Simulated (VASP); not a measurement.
These are PBE GGA, VASP's PBE PAW potentials (set 64) (plane waves; VASP) values and carry that method's errors.

Input for VASP

**POSCAR**
```
Au(110) slab
1
    2.9382408867     0.0000000000     0.0000000000
    0.0000000000     4.1552996322    -0.0000000000
   -0.0000000000    -0.0000000000    27.0297994114
Au
8
Direct
  0.0000000000   0.0000000000   0.3097680000
  0.5000000000   0.5000000000   0.3641200000
  0.0000000000   0.0000000000   0.4184720000
  0.5000000000   0.5000000000   0.4728240000
  0.0000000000   0.0000000000   0.5271760000
  0.5000000000   0.5000000000   0.5815280000
  0.0000000000   0.0000000000   0.6358800000
  0.5000000000   0.5000000000   0.6902320000
```

### KPOINTS
```
Regular mesh
0
gamma
  9 7 1
0 0 0
```

**INCAR**
```
ALGO=Normal
DIPOL=0.5 0.5 0.5
EDIFF=1E-5
EDIFFG=-0.03
ENCUT=400
GGA=PE
IBRION=2
IDIPOL=3
ISIF=2
ISMEAR=1
LASPH=.True.
LCHARG=.False.
LDIPOL=.True.
LMAXMIX=6
LREAL=.False.
LWAVE=.True.
NELM=100
NELMIN=4
NSW=50
PREC=Normal
SIGMA=0.1
SYSTEM=Au(110) slab
```

POTCAR, in this order: Au (PBE.64 set). Program: vasp_std.

Unless said otherwise, spin-orbit coupling is left out, though it shifts the bands of the heavy elements here.

Task: What does the run give for the energy per atom (σ→0), band gap (on the k-mesh)?

Result: 
| Property | Value |
|---|---|
| energy per atom (σ→0) | -3.055 eV/atom |
| band gap (on the k-mesh) | none (metal, semimetal or under 0.01 eV) |

File OSZICAR:
```
...
   5 F= -.24439783E+02 E0= -.24439533E+02  d E =-.220543E-02
       N       E                     dE             d eps       ncg     rms          rms(c)
DAV:   1    -0.244381799488E+02    0.16000E-02   -0.28746E+00  2080   0.621E+00    0.109E-01
DAV:   2    -0.244408823897E+02   -0.27024E-02   -0.27380E-02  2152   0.852E-01    0.843E-02
DAV:   3    -0.244407806254E+02    0.10176E-03   -0.58159E-04  2352   0.111E-01    0.599E-02
DAV:   4    -0.244406972226E+02    0.83403E-04   -0.28721E-04  2184   0.637E-02    0.184E-02
DAV:   5    -0.244407038055E+02   -0.65829E-05   -0.53916E-05  2204   0.341E-02
   6 F= -.24440704E+02 E0= -.24440320E+02  d E =-.312610E-02
```

The cell is a thin slab with vacuum, built from Au (fcc): (110) face, unreconstructed (1×1). The real clean surface takes a (1×2) missing-row reconstruction, which this cell can't show.
